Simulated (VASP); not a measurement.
Computed with PBE GGA, VASP's PBE PAW potentials (set 64) (plane waves; VASP).

A VASP calculation is set up with these files.

### INCAR
```
! general
SYSTEM   =  RhAl
PREC     =  Accurate
ENCUT    =  400
LREAL    =  F
LASPH    =  T
ICHARG   =  11

! electronic loop
EDIFF    =  1E-7
NELM     =  100
ALGO     =  Normal
LMAXMIX  =  4

! smearing
ISMEAR   =  0
SIGMA    =  0.05

! functional
GGA      =  PE

! output
LWAVE    =  F
LCHARG   =  F
LORBIT   =  11
```

KPOINTS:
```
k-points along high-symmetry lines
15
Line-mode
Reciprocal
  0.000000   0.000000   0.000000 ! GAMMA
 -0.500000  -0.500000   0.000000 ! X

 -0.500000  -0.500000   0.000000 ! X
 -0.375000  -0.375000   0.250000 ! U

 -0.375000   0.000000   0.375000 ! K
  0.000000   0.000000   0.000000 ! GAMMA

  0.000000   0.000000   0.000000 ! GAMMA
 -0.000000  -0.000000   0.500000 ! L

 -0.000000  -0.000000   0.500000 ! L
 -0.500000  -0.250000   0.250000 ! W

 -0.500000  -0.250000   0.250000 ! W
 -0.500000  -0.500000   0.000000 ! X
```

POSCAR:
```
RhAl
1
   -0.0000000000     2.7404275813     2.7404275813
    2.7404275813     0.0000000000     2.7404275813
    2.7404275813     2.7404275813     0.0000000000
Rh Al
1 1
Direct
  0.0000000000   0.0000000000   0.0000000000
  0.2500000000   0.2500000000   0.2500000000
```

POTCAR, in this order: Rh_pv Al (PBE.64 set). Program: vasp_std. Read from the step before: CHGCAR.

The resulting files:

File OUTCAR:
```
 ion  position               nearest neighbor table
   1  0.000  0.000  0.000-   2 2.37   2 2.37   2 2.37   2 2.37
   2  0.250  0.250  0.250-   1 2.37   1 2.37   1 2.37   1 2.37
  LATTYP: Found a face centered cubic cell.
 ALAT       =     5.4808551626
 Subroutine PRICEL returns:
 Original cell was already a primitive cell.
 Subroutine GETGRP returns: Found 24 space group operations
The static configuration has the point symmetry T_d .
The dynamic configuration has the point symmetry T_d .
 Subroutine INISYM returns: Found 24 space group operations
   k-points           NKPTS =     90   k-points in BZ     NKDIM =     90   number of bands    NBANDS=     13
   number of dos      NEDOS =    301   number of ions     NIONS =      2
   total plane-waves  NPLWV =  21952
   dimension x,y,z NGX =    28 NGY =   28 NGZ =   28
   dimension x,y,z NGXF=    56 NGYF=   56 NGZF=   56
   ions per type =               1   1
   PREC   = accura    normal or accurate (medium, high low for compatibility)
   ISTART =      0    job   : 0-new  1-cont  2-samecut
   ICHARG =     11    charge: 1-file 2-atom 10-const
   ISPIN  =      1    spin polarized calculation?
   LNONCOLLINEAR =      F non collinear calculations
   LSORBIT =      F    spin-orbit coupling
   INIWAV =      1    electr: 0-lowe 1-rand  2-diag
   ENCUT  =  400.0 eV  29.40 Ry    5.42 a.u.   6.32  6.32  6.32*2*pi/ulx,y,z
...
```

OSZICAR:
```
       N       E                     dE             d eps       ncg     rms          rms(c)
DAV:   1     0.723633708756E+02    0.72363E+02   -0.95506E+03  2972   0.104E+03
DAV:   2    -0.893455620755E+01   -0.81298E+02   -0.76940E+02  2550   0.257E+02
DAV:   3    -0.103796942179E+02   -0.14451E+01   -0.14337E+01  2885   0.362E+01
DAV:   4    -0.103938390853E+02   -0.14145E-01   -0.14142E-01  2735   0.380E+00
DAV:   5    -0.103941341944E+02   -0.29511E-03   -0.29511E-03  2970   0.543E-01
DAV:   6    -0.103941436470E+02   -0.94525E-05   -0.94528E-05  2836   0.901E-02
DAV:   7    -0.103941439524E+02   -0.30544E-06   -0.30602E-06  2820   0.155E-02
DAV:   8    -0.103941439648E+02   -0.12407E-07   -0.11698E-07  2348   0.296E-03
   1 F= -.10394144E+02 E0= -.10393806E+02  d E =-.675531E-03
```

**OUTCAR**
```
 val. band max:        5.0694587839   @ k =   0.0000   0.0000   0.4643

 cond. band min:       5.1458550704   @ k =  -0.5000  -0.3571   0.1429



 k-point     1 :       0.0000    0.0000    0.0000
  band No.  band energies     occupation
      1     -40.1539      2.00000
      2     -40.1539      2.00000
      3     -40.1539      2.00000
      4      -1.8672      2.00000
      5       2.7175      2.00000
      6       2.7175      2.00000
      7       2.7175      2.00000
      8       3.8346      2.00000
      9       3.8346      2.00000
     10      13.4094      0.00000
     11      13.4094      0.00000
     12      13.4094      0.00000
     13      14.4488      0.00000

 k-point     2 :      -0.0357   -0.0357    0.0000
  band No.  band energies     occupation
      1     -40.1543      2.00000
      2     -40.1541      2.00000
      3     -40.1541      2.00000
      4      -1.8417      2.00000
      5       2.7073      2.00000
      6       2.7267      2.00000
      7       2.7267      2.00000
      8       3.8227      2.00000
      9       3.8401      2.00000
     10      13.1573      0.00000
     11      13.1573      0.00000
     12      13.3335      0.00000
     13      14.2108      0.00000

 k-point     3 :      -0.0714   -0.0714    0.0000
  band No.  band energies     occupation
      1     -40.1547      2.00000
      2     -40.1543      2.00000
      3     -40.1543      2.00000
      4      -1.7652      2.00000
      5       2.6777      2.00000
      6       2.7547      2.00000
      7       2.7547      2.00000
      8       3.7883      2.00000
      9       3.8569      2.00000
     10      12.6683      0.00000
     11      12.6683      0.00000
     12      13.1497      0.00000
     13      13.8501      0.00000

 k-point     4 :      -0.1071   -0.1071    0.0000
  band No.  band energies     occupation
      1     -40.1556      2.00000
      2     -40.1545      2.00000
      3     -40.1545      2.00000
      4      -1.6390      2.00000
...
```

The density is held fixed in this step, so its total energy and stress have no physical meaning. The result is a metal: the lines "val. band max" and "cond. band min" don't bound a band gap here.

The structure was generated: RhAl was put into the zinc blende type (F-43m), which need not be its known phase. It was relaxed first, which changed the volume by -27 %.
